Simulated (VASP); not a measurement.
Computed with LDA (Ceperley-Alder, Perdew-Zunger), VASP's LDA PAW potentials (set 64) (plane waves; VASP).

Input for VASP

INCAR:
```
# general
SYSTEM   = GaP
PREC     = Accurate
ENCUT    = 400
LREAL    = F
LASPH    = T

# electronic loop
EDIFF    = 1E-8
NELM     = 100
ALGO     = Normal
LMAXMIX  = 4

# smearing
ISMEAR   = 0
SIGMA    = 0.01

# output
LWAVE    = F
LCHARG   = F

# other
LEPSILON = T
```

**POSCAR**
```
GaP
1
    0.0000000000     2.6769363872     2.6769363872
    2.6769363872     0.0000000000     2.6769363872
    2.6769363872     2.6769363872     0.0000000000
Ga P
1 1
Direct
  0.0000000000   0.0000000000   0.0000000000
  0.2500000000   0.2500000000   0.2500000000
```

### KPOINTS
```
Automatic mesh
0
Gamma
9 9 9
0 0 0
```

POTCAR, in this order: Ga_d P (LDA.64 set). Program: vasp_std.

Output of the run:

OUTCAR:
```


 HEAD OF MICROSCOPIC STATIC DIELECTRIC TENSOR (INDEPENDENT PARTICLE, excluding Hartree and local field effects)
 ------------------------------------------------------
          11.619830     0.000000    -0.000000
           0.000000    11.619830     0.000000
          -0.000000     0.000000    11.619830
 ------------------------------------------------------

 MACROSCOPIC STATIC DIELECTRIC TENSOR (including local field effects in DFT)
 ------------------------------------------------------
          10.904121    -0.000000     0.000000
          -0.000000    10.904121    -0.000000
           0.000000     0.000000    10.904121
 ------------------------------------------------------

 PIEZOELECTRIC TENSOR (including local field effects)  for field in x, y, z        (e  Angst)
          XX          YY          ZZ          XY          YZ          ZX
  --------------------------------------------------------------------------------
  x    -0.00000    -0.00000     0.00000     0.00000    -1.83507     0.00000
  y    -0.00000    -0.00000    -0.00000     0.00000     0.00000    -1.83507
  z     0.00000     0.00000     0.00000    -1.83507     0.00000     0.00000

 PIEZOELECTRIC TENSOR (including local field effects)  for field in x, y, z        (C/m^2)
          XX          YY          ZZ          XY          YZ          ZX
  --------------------------------------------------------------------------------
  x    -0.00000    -0.00000     0.00000     0.00000    -0.76633     0.00000
  y    -0.00000    -0.00000    -0.00000     0.00000     0.00000    -0.76633
  z     0.00000     0.00000     0.00000    -0.76633     0.00000     0.00000

 BORN EFFECTIVE CHARGES (including local field effects) (in |e|, cummulative output)
 ---------------------------------------------------------------------------------
 ion    1
    1     2.05540     0.00000    -0.00000
    2     0.00000     2.05540     0.00000
    3     0.00000     0.00000     2.05540
 ion    2
    1    -2.05540     0.00000     0.00000
    2    -0.00000    -2.05540    -0.00000
    3     0.00000     0.00000    -2.05540
```
(Selected blocks of OUTCAR.)

OUTCAR:
```
 val. band max:        5.0733769886   @ k =   0.0000   0.0000   0.0000

 cond. band min:       6.4208401094   @ k =   0.4444   0.4444   0.0000


 Fermi energy:         5.1869520601

 k-point     1 :       0.0000    0.0000    0.0000
  band No.  band energies     occupation
      1      -9.7338      2.00000
      2      -9.7338      2.00000
      3      -9.7338      2.00000
      4      -9.6183      2.00000
      5      -9.6183      2.00000
      6      -7.8525      2.00000
      7       5.0734      2.00000
      8       5.0734      2.00000
      9       5.0734      2.00000
     10       7.1591      0.00000
     11       8.8493      0.00000
     12       8.8493      0.00000
     13       8.8493      0.00000

 k-point     2 :       0.1111    0.0000    0.0000
  band No.  band energies     occupation
      1      -9.7465      2.00000
      2      -9.7291      2.00000
      3      -9.7291      2.00000
      4      -9.6183      2.00000
      5      -9.6183      2.00000
      6      -7.6806      2.00000
      7       3.6514      2.00000
      8       4.8660      2.00000
      9       4.8660      2.00000
     10       7.6621      0.00000
     11       9.1590      0.00000
     12       9.1590      0.00000
     13       9.3783      0.00000

 k-point     3 :       0.2222    0.0000    0.0000
  band No.  band energies     occupation
      1      -9.7764      2.00000
      2      -9.7189      2.00000
      3      -9.7189      2.00000
      4      -9.6174      2.00000
      5      -9.6174      2.00000
      6      -7.1857      2.00000
      7       1.5337      2.00000
      8       4.4509      2.00000
      9       4.4509      2.00000
     10       7.3681      0.00000
     11       9.6773      0.00000
     12       9.6773      0.00000
     13      11.0858      0.00000

 k-point     4 :       0.3333    0.0000    0.0000
  band No.  band energies     occupation
      1      -9.8068      2.00000
      2      -9.7097      2.00000
      3      -9.7097      2.00000
...
```

The dielectric response may not be converged in the k-mesh; for small gaps it tends to come out too large.

The compound is GaP in the zinc blende structure. This cell is one point of a volume scan, at 0.98 of the reference volume.
